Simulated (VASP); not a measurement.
# Find the fault: CHBrClF, electric field gradients

CHBrClF, molecule in box, 5 atoms in the cell. LDA, electric field gradients; PAW potentials F, C, Cl, Br, H (LDA set).

The run ends normally, but its results are wrong: Vzz off by up to 9.27 V/Å².

The input:

INCAR:
```
SYSTEM = HCBrClF
GGA = CA ; PREC = Accurate
ENCUT = 600 ; EDIFF = 0.01
LREAL = .False. ; LASPH = .True.
ALGO = Normal ; NELM = 120
LWAVE = .False. ; LCHARG = .False.
ISMEAR = 0 ; SIGMA = 0.01
LEFG = .True. ; QUAD_EFG = 0 0 -81.65 313 2.86
```

KPOINTS:
```
k-points
0
Gamma
  1 1 1
```

POSCAR:
```
HCBrClF
1.0
   10.7300000000      0.0000000000      0.0000000000
    0.0000000000     10.1000000000      0.0000000000
    0.0000000000      0.0000000000     10.4800000000
F C Cl Br H
1 1 1 1 1
Direct
    0.4533923523      0.5132277188      0.6184494294
    0.5017148201      0.5069801980      0.5007967576
    0.6272040988      0.3958811921      0.4988024790
    0.3727959012      0.4560099010      0.3815505706
    0.5350046542      0.6041188079      0.4719608721
```

Commands:
```
cat potpaw_LDA.64/F/POTCAR potpaw_LDA.64/C/POTCAR potpaw_LDA.64/Cl/POTCAR potpaw_LDA.64/Br/POTCAR potpaw_LDA.64/H/POTCAR > POTCAR
mpirun -np 4 vasp_gam > vasp.out
```

## Answer

Cause: threshold far too loose.

Changes that mend it:
```
- EDIFF = 0.01
+ EDIFF = 1e-07
```

The working inputs serve as the yardstick here. Their own meshes and cutoffs needn't be converged.

Timing: 3 timed runs behind this (inputs of 5 atoms) took 4.6 s to 11 min of wall time each, on 4 MPI ranks of AMD EPYC 9R45 (Zen 5). Of these: LDA relaxation, 11 min. The hosts were shared with other jobs, which can slow a run.
